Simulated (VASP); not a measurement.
Given:

```
VF4
1.0
    2.95255    -3.85635     0.00434
    2.95255     3.85635     0.00434
   -0.02772     0.00000     3.01952
V F
1 4
Direct
  0.00000   0.00000   0.00000
  0.77469   0.22531   0.00000
  0.22531   0.77469   0.00000
  0.20646   0.20646   0.50274
  0.79354   0.79354   0.49726
```

Calculation: PBEsol GGA, VASP's PBE PAW potentials (set 64) (plane waves; VASP). Run with 520 eV cut-off, 5×5×8 Γ-centred mesh, tetrahedra with Blöchl corrections, potentials V_sv F.

The cores are frozen, which limits the accuracy of field gradients. The run has a spin-polarised start. Without a dispersion term in the relaxation, distances and binding between the weakly bound layers, chains or molecules are unreliable, and so is what depends on them. Other spin orders were not tried in this run.

Question: Give the principal components of the electric field gradient (V/Å²) and the asymmetry η at each nucleus.

Answer: 
| atom | Vxx | Vyy | Vzz | η |
|---|---|---|---|---|
| V1 | 45.0 | 12.4 | -57.3 | 0.57 |
| F2 | -13.2 | -3.2 | 16.4 | 0.61 |
| F3 | -13.2 | -3.2 | 16.4 | 0.61 |
| F4 | 75.7 | 2.0 | -77.8 | 0.95 |
| F5 | 75.7 | 2.0 | -77.8 | 0.95 |

The structure comes from a computed database's VF4 entry (C2/m); how it stands against other phases isn't given here. It was relaxed first, which changed the volume by +6 %.
